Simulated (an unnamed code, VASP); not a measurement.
## Si: VASP beside the unnamed code

Wanted: the spread between two codes on one cell, functional and k mesh. The cell is taken from a series of runs on this material, whose earlier steps may have relaxed, scaled, displaced or heated it; both programs get it as it stands.

Main program and level: unnamed code; plane waves, with VASP 6.6.1 beside it; RPBE with D3(BJ).

### Step 1. Starting point

The cell holds 134 atoms: 134 Si. Cell: a = 31.596 Å, b = 31.596 Å, c = 16.170 Å, α = 90.0°, β = 90.0°, γ = 120.0°. It derives from Si (silicene). Vacuum lies along c.

### Step 2. The unnamed code: single point, RPBE with D3(BJ)

The unnamed code runs on its default PAW (the set named soft_2) files.

A single point takes one fixed geometry, so differences don't come from the geometry; what else differs is listed under the comparison.

Contents of input.yaml:

```yaml
crystal:
  lattice:
    - [31.5955, 0.0, 0.0]
    - [-15.79775, 27.36251, 0.0]
    - [0.0, 0.0, 16.17]
  atoms:
    - { symbol: Si, position: [0.10921, 0.94942, 0.62668] }
    - { symbol: Si, position: [0.07945, 0.87013, 0.58296] }
    - { symbol: Si, position: [0.13677, 0.84484, 0.59526] }
    - { symbol: Si, position: [0.10472, 0.76095, 0.57575] }
    - { symbol: Si, position: [0.24153, 0.97948, 0.60752] }
    - { symbol: Si, position: [0.21904, 0.90167, 0.56458] }
    - { symbol: Si, position: [0.16535, 0.73808, 0.5818] }
    - { symbol: Si, position: [0.14104, 0.65646, 0.58572] }
    - { symbol: Si, position: [0.27304, 0.87462, 0.59912] }
    - { symbol: Si, position: [0.25084, 0.79278, 0.5898] }
    - { symbol: Si, position: [0.37684, 0.00579, 0.61531] }
    - { symbol: Si, position: [0.35978, 0.92644, 0.57896] }
    - { symbol: Si, position: [0.09655, 0.50579, 0.64671] }
    - { symbol: Si, position: [0.07266, 0.43272, 0.57521] }
    - { symbol: Si, position: [0.19861, 0.63396, 0.59973] }
    - { symbol: Si, position: [0.17291, 0.54993, 0.5791] }
    - { symbol: Si, position: [0.30449, 0.77189, 0.65075] }
    - { symbol: Si, position: [0.27904, 0.69712, 0.58575] }
    - { symbol: Si, position: [0.40861, 0.90279, 0.65132] }
    - { symbol: Si, position: [0.37711, 0.82711, 0.58267] }
    - { symbol: Si, position: [0.50797, 0.03666, 0.59496] }
    - { symbol: Si, position: [0.47931, 0.95232, 0.57526] }
    - { symbol: Si, position: [0.12447, 0.39826, 0.59556] }
    - { symbol: Si, position: [0.09927, 0.31718, 0.56717] }
    - { symbol: Si, position: [0.227, 0.53109, 0.6468] }
    - { symbol: Si, position: [0.20646, 0.45785, 0.58042] }
    - { symbol: Si, position: [0.33342, 0.66657, 0.5928] }
    - { symbol: Si, position: [0.30315, 0.58201, 0.58674] }
    - { symbol: Si, position: [0.43515, 0.80127, 0.60489] }
    - { symbol: Si, position: [0.41791, 0.7215, 0.58809] }
[... 98 atom lines left out ...]
    - { symbol: Si, position: [0.91896, 0.13165, 0.62537] }
    - { symbol: Si, position: [0.88898, 0.05264, 0.5796] }
    - { symbol: Si, position: [0.02017, 0.26213, 0.60477] }
    - { symbol: Si, position: [0.99641, 0.18158, 0.57142] }
    - { symbol: Si, position: [0.05031, 0.15875, 0.62223] }
    - { symbol: Si, position: [0.02671, 0.08398, 0.56319] }
kpoints:
  mp_grid: { grid: [3, 3, 1] }
hamiltonian:
  xc: rpbe
  dispersion: d3bj
scf:
  occupations: { method: gaussian, width: 0.025 }
output:
  forces: true
  eigenvalues: true
  write_density: true
  write_potential: true
  volumetric_format: npy
```

The run is started by

```bash
dft run input.yaml --threads 5 --pin off --max-ram 81920MiB --backend cuda --events-out ev --progress --plain --runs-dir out
```

Numbers of over 12 decimals in the logs are rounded to 6 here.

What it wrote:

```text
Engine: dft, x86_64-unknown-linux-gnu
Pseudopotentials: kind: paw
Pseudopotential: Si, paw, valence charge 4, recommended cutoff 420 eV (normal), Si.paw
Functional definition: RPBE
  parameter kappa = 0.804
  parameter beta = 0.066725
  exchange = rpbe_x(kappa = kappa, mu = beta*pi^2/3)
  correlation = pbe_c(beta = beta)
GPU FFT provider: cuFFT
GPU libraries: cuBLAS 13.8.2, cuFFT 12.4.0, cuSOLVER 12.3.4
Crystal: 134 atoms, lattice volume = 13979.485 Å³
Basis set: ecut = 420 eV, 273229 PW (Γ), exchange–correlation on 432×432×240 points (8 copies of the dense FFT grid, shifted against one another)
Bands: 402, of which v1, the nominal top of the filled ones, is band 268 counted from 1 (267 counted from 0)
Symmetry: 1 space group operations
Space group: P1 (ITA 1), of the structure as read, at distance tolerance 2.4e-4 Å
k-points: 5 of 9 (time reversal used)
Non-local potential: Si, projectors of the file, l = 0: 2, l = 1: 2, l = 2: 2
PAW form: soft (Blöchl's): semilocal exchange-correlation on the pseudo side does not see the compensation charge
PAW frozen core: Si, regenerated for the run's functional, and the local potential with it (the file was generated under x = pbe(κ = 0.804, μ = 0.219515), c = pbe(β = 0.066725))
PAW one-centre angular grid: Si, 110 points (default); XC on 64 Gauss nodes
Initial density: superposition of atomic densities (neutral atoms: chi_scale 0, normalization atom), corrected by the library's trained network
Initial wavefunctions: pseudopotential atomic-orbital guess
GPU buffer pool allocated for 5598720 grid points (all kernels)
GPU transforms: local potential and band sums: pruned to the plane-wave sphere, on 216×216×120
GPU projectors: on the FFT box's points about the atoms, with room for 883730 of them (8 bands a pass); a geometry past the room, sums that fail their trial, or a want of GPU memory keeps the tables, and a block in half precision can take them where they are the faster
Functional: x = rpbe, c = pbe(β = 0.066725)
SCF iter   1: F=—  HF=-85668.065802 eV  |F-HF|=—  |Δ(HF+E_count)|=         —  Δρ=1.70e-3  dr2=9.77e-1  ethr=1.77e-3  ⟨swp⟩=7.0  Hψ=10199  notcnv=0  defer=372
preconditioner: auto → Resta (q_TF=auto, 1.584 Å⁻¹)  ε∞=2.2  [insulator: Δε(μ)=0.106 eV  Ē_g=6.757 eV  σ=0.025 eV  W_gap=1.00  n_scr=926 (ndim 8)  ℏωp=7.3 eV  f_vac=0.673  D(μ)=0.22/eV (n_scr^D=0)  ε∞_Penn≈2.2  vacuum switching on, ρ_ref=3.3e-3 e/Å³]
SCF iter   2: F=—  HF=-85668.103366 eV  |F-HF|=—  |Δ(HF+E_count)|=   3.76e-2  Δρ=8.17e-4  dr2=4.92e-1  ethr=1.82e-4  ⟨swp⟩=4.0  Hψ=3752  notcnv=0  defer=618
SCF iter   3: F=—  HF=-85668.066643 eV  |F-HF|=—  |Δ(HF+E_count)|=   3.67e-2  Δρ=5.98e-4  dr2=8.05e-1  ethr=9.18e-5  ⟨swp⟩=4.6  Hψ=3638  notcnv=0  defer=626
SCF iter   4: F=—  HF=-85667.983597 eV  |F-HF|=—  |Δ(HF+E_count)|=   8.30e-2  Δρ=3.12e-4  dr2=1.42e-1  ethr=9.18e-5  ⟨swp⟩=3.8  Hψ=2153  notcnv=0  defer=625
SCF iter   5: F=—  HF=-85667.979398 eV  |F-HF|=—  |Δ(HF+E_count)|=   4.20e-3  Δρ=1.52e-4  dr2=8.59e-3  ethr=2.65e-5  ⟨swp⟩=2.4  Hψ=2084  notcnv=0  defer=618
SCF iter   6: F=—  HF=-85667.983320 eV  |F-HF|=—  |Δ(HF+E_count)|=   3.92e-3  Δρ=8.90e-5  dr2=3.28e-3  ethr=1.60e-6  ⟨swp⟩=2.0  Hψ=2058  notcnv=0  defer=618
SCF iter   7: F=—  HF=-85667.982200 eV  |F-HF|=—  |Δ(HF+E_count)|=   1.12e-3  Δρ=3.81e-5  dr2=8.67e-4  ethr=6.11e-7  ⟨swp⟩=2.0  Hψ=2089  notcnv=0  defer=618
SCF iter   8: F=—  HF=-85667.985991 eV  |F-HF|=—  |Δ(HF+E_count)|=   3.79e-3  Δρ=1.84e-5  dr2=3.91e-4  ethr=1.62e-7  ⟨swp⟩=2.0  Hψ=2130  notcnv=0  defer=618
SCF iter   9: F=—  HF=-85667.985949 eV  |F-HF|=—  |Δ(HF+E_count)|=   4.21e-5  Δρ=1.31e-5  dr2=1.78e-4  ethr=7.29e-8  ⟨swp⟩=2.0  Hψ=1965  notcnv=0  defer=618
SCF iter  10: F=—  HF=-85667.985935 eV  |F-HF|=—  |Δ(HF+E_count)|=   1.38e-5  Δρ=8.31e-6  dr2=2.01e-5  ethr=3.31e-8  ⟨swp⟩=2.0  Hψ=1594  notcnv=0  defer=618
SCF iter  11: F=—  HF=-85667.984814 eV  |F-HF|=—  |Δ(HF+E_count)|=   1.12e-3  Δρ=4.46e-6  dr2=1.11e-5  ethr=3.76e-9  ⟨swp⟩=2.0  Hψ=3223  notcnv=0  defer=618
SCF iter  12: F=—  HF=-85667.984814 eV  |F-HF|=—  |Δ(HF+E_count)|=   3.63e-7  Δρ=2.02e-6  dr2=1.72e-6  ethr=2.08e-9  ⟨swp⟩=2.0  Hψ=2040  notcnv=0  defer=618
SCF iter  13: F=—  HF=-85667.984814 eV  |F-HF|=—  |Δ(HF+E_count)|=   4.60e-7  Δρ=1.31e-6  dr2=2.93e-6  ethr=3.20e-10  ⟨swp⟩=2.2  Hψ=2222  notcnv=0  defer=618
SCF iter  14: F=—  HF=-85667.984814 eV  |F-HF|=—  |Δ(HF+E_count)|=   2.74e-7  Δρ=9.24e-7  dr2=1.99e-7  ethr=3.20e-10  ⟨swp⟩=2.0  Hψ=1955  notcnv=0  defer=618
SCF iter  15: F=—  HF=-85667.984814 eV  |F-HF|=—  |Δ(HF+E_count)|=   1.64e-7  Δρ=4.80e-7  dr2=1.34e-7  ethr=1.87e-11  ⟨swp⟩=29.4  Hψ=22206  notcnv=0
SCF iter  16: F=-85667.984814 eV  HF=-85667.984814 eV  |F-HF|=2.67e-8  |Δ(HF+E_count)|=   5.99e-8  Δρ=2.26e-7  dr2=1.55e-8  ethr=1.87e-11  ⟨swp⟩=9.0  Hψ=10762  notcnv=0
SCF 1 converged in 16 iterations: F = -85667.984814 eV  dr2 = 1.55e-8
[...]
k-point 2: bands = [... 264 lower, -2.8535, -2.8091, -2.6614, -2.6265, -2.2497, -2.2085, -2.1031, -2.0769, ... 130 higher]
  k-point 4: bands = [... 264 lower, -2.8506, -2.8007, -2.6637, -2.6306, -2.2394, -2.2036, -2.1041, -2.0728, ... 130 higher]
```

The job ended after 41 s (1 × NVIDIA H100 80GB HBM3 with 5 threads of AMD EPYC 7R13 (Zen 3), shared host; peak memory 3.7 GiB).

### Step 3. VASP: single point, RPBE with D3(BJ)

The same cell, functional, mesh and smearing now go to VASP, with its own data sets.

Lines of VASP's logs that name or quote its potential files are left out.

Contents of INCAR:

```
SYSTEM = Si
PREC = Accurate
ENCUT = 400
EDIFF = 1E-06
NELM = 120
ISMEAR = 0
SIGMA = 0.025
LREAL = Auto
ALGO = Normal
GGA = RP
IVDW = 12
NBANDS = 361
LORBIT = 11
LWAVE = .FALSE.
LCHARG = .FALSE.
ISIF = 2
LASPH = .TRUE.
GGA_COMPAT = .FALSE.
EFERMI = MIDGAP
```

Contents of POSCAR:

```
Si
1.0
   31.5955000000      0.0000000000      0.0000000000
  -15.7977500000     27.3625100000      0.0000000000
    0.0000000000      0.0000000000     16.1700000000
Si
134
Direct
    0.1092100000      0.9494200000      0.6266800000
    0.0794500000      0.8701300000      0.5829600000
    0.1367700000      0.8448400000      0.5952600000
    0.1047200000      0.7609500000      0.5757500000
    0.2415300000      0.9794800000      0.6075200000
    0.2190400000      0.9016700000      0.5645800000
    0.1653500000      0.7380800000      0.5818000000
    0.1410400000      0.6564600000      0.5857200000
    0.2730400000      0.8746200000      0.5991200000
    0.2508400000      0.7927800000      0.5898000000
    0.3768400000      0.0057900000      0.6153100000
    0.3597800000      0.9264400000      0.5789600000
    0.0965500000      0.5057900000      0.6467100000
    0.0726600000      0.4327200000      0.5752100000
    0.1986100000      0.6339600000      0.5997300000
    0.1729100000      0.5499300000      0.5791000000
    0.3044900000      0.7718900000      0.6507500000
    0.2790400000      0.6971200000      0.5857500000
    0.4086100000      0.9027900000      0.6513200000
    0.3771100000      0.8271100000      0.5826700000
    0.5079700000      0.0366600000      0.5949600000
    0.4793100000      0.9523200000      0.5752600000
    0.1244700000      0.3982600000      0.5955600000
    0.0992700000      0.3171800000      0.5671700000
    0.2270000000      0.5310900000      0.6468000000
    0.2064600000      0.4578500000      0.5804200000
    0.3334200000      0.6665700000      0.5928000000
    0.3031500000      0.5820100000      0.5867400000
    0.4351500000      0.8012700000      0.6048900000
    0.4179100000      0.7215000000      0.5880900000
[... 98 atom lines left out ...]
    0.9189600000      0.1316500000      0.6253700000
    0.8889800000      0.0526400000      0.5796000000
    0.0201700000      0.2621300000      0.6047700000
    0.9964100000      0.1815800000      0.5714200000
    0.0503100000      0.1587500000      0.6222300000
    0.0267100000      0.0839800000      0.5631900000
```

Contents of KPOINTS:

```
Automatic mesh
0
Gamma
3 3 1
0 0 0
```

PAW data sets: Si (PBE family, release 64).

The run is started by

```bash
export OMP_NUM_THREADS=4
mpirun -np 1 vasp_std
```

What it wrote:

```text
[banner, memory and clock lines left out]
running    1 mpi-ranks, on    1 nodes
[...]
Offloading initialized ...    1 GPUs detected
[...]
|                                                                             |
|               ----> ADVICE to this user running VASP <----                  |
|                                                                             |
|     You enforced a specific xc type in the INCAR file but a different       |
|     [... a line on the potential file left out ...]
|     I HOPE YOU KNOW WHAT YOU ARE DOING!                                     |
|                                                                             |

 LDA part: xc-table for (Slater+PW92), standard interpolation
 POSCAR, INCAR and KPOINTS ok, starting setup
[...]
entering main loop
       N       E                     dE             d eps       ncg     rms          rms(c)
DAV:   1     0.274643286940E+04    0.27464E+04   -0.12806E+05  3730   0.799E+02
DAV:   2    -0.234198926762E+03   -0.29806E+04   -0.28680E+04  5132   0.166E+02
DAV:   3    -0.610497136904E+03   -0.37630E+03   -0.37261E+03  4100   0.572E+01
DAV:   4    -0.625220288461E+03   -0.14723E+02   -0.14646E+02  4892   0.141E+01
[...]
DAV:  26    -0.606155532303E+03   -0.17013E-04   -0.82923E-07  2556   0.706E-04    0.879E-04
DAV:  27    -0.606155536195E+03   -0.38920E-05   -0.14418E-07  2636   0.359E-04    0.190E-04
DAV:  28    -0.606155536368E+03   -0.17260E-06   -0.21294E-08  2420   0.169E-04
   1 F= -.74634554E+03 E0= -.74634549E+03  d E =-.108023E-03
```

Parts of OUTCAR (step 3):

```text
  FREE ENERGIE OF THE ION-ELECTRON SYSTEM (eV)
  ---------------------------------------------------
  free  energy   TOTEN  =      -746.3455397842 eV

  energy  without entropy=     -746.3454317613  energy(sigma->0) =     -746.34548577
```

### Step 4. Side by side

Known differences besides the potentials themselves: the cutoff is 420 eV in the unnamed code and 400 eV in VASP (PREC = Accurate, projectors in real space); the unnamed code makes its cores anew for this functional, VASP keeps those of its PBE data sets. Total energies have different zeros and are not compared.

The two programs side by side:

| quantity | unnamed code | VASP | difference |
| --- | --- | --- | --- |
| gap on the k mesh (eV) | 0.101 | 0.101 | 0.000 |

Forces on 9 of the 134 atoms, those with the largest forces and the largest differences (eV/Å; atoms numbered as in POSCAR):

| atom | unnamed code x, y, z | VASP x, y, z |
| --- | --- | --- |
| Si12 | -1.079, -0.005, 0.883 | -1.080, -0.003, 0.897 |
| Si13 | 0.146, -0.051, -1.399 | 0.145, -0.053, -1.422 |
| Si14 | 0.431, -0.846, 0.858 | 0.431, -0.849, 0.870 |
| Si19 | -0.058, -0.094, -1.361 | -0.060, -0.093, -1.385 |
| Si43 | -0.008, 0.144, -1.069 | -0.010, 0.144, -1.092 |
| Si49 | 0.024, -0.050, -1.169 | 0.023, -0.050, -1.193 |
| Si53 | -0.048, 0.129, -1.311 | -0.045, 0.130, -1.334 |
| Si56 | 0.579, 1.014, 0.710 | 0.581, 1.014, 0.723 |
| Si124 | 0.315, 0.767, 0.999 | 0.316, 0.766, 1.013 |

The forces differ by 7.5 meV/Å r.m.s., which is 1.6 % of the r.m.s. force of 0.464 eV/Å (both taken over all components). A gap on the mesh is an upper bound, since the band edges may lie between its points. Where the cell holds vacuum, a pressure given here is an average over it and none of the material.

### Step 5. Outcome

```json
{
  "r.m.s. force difference (single point, RPBE with D3(BJ))": "1.6 % of the r.m.s. force"
}
```

The r.m.s. force difference is 1.6 % of the r.m.s. force (single point, RPBE with D3(BJ)), within the 3 % picked in this series as the mark of a large difference. How closely two codes agree says nothing of how well the functional describes the real material.

[Lines on the potential files, build, host, timing and source positions are cut from VASP's logs without a mark.]

[Logs are printed without paths, hosts, clocks, repeated set-up lines and the standing remarks that a program may print on its own settings, such as how far it seeks lower states.]

[Hosts, paths, dates, database ids (printed as entryN), source tags and the programs' standing remarks are cut or masked in the printed files.]

[VASP runs that did not converge can be left out without a line of their own.]
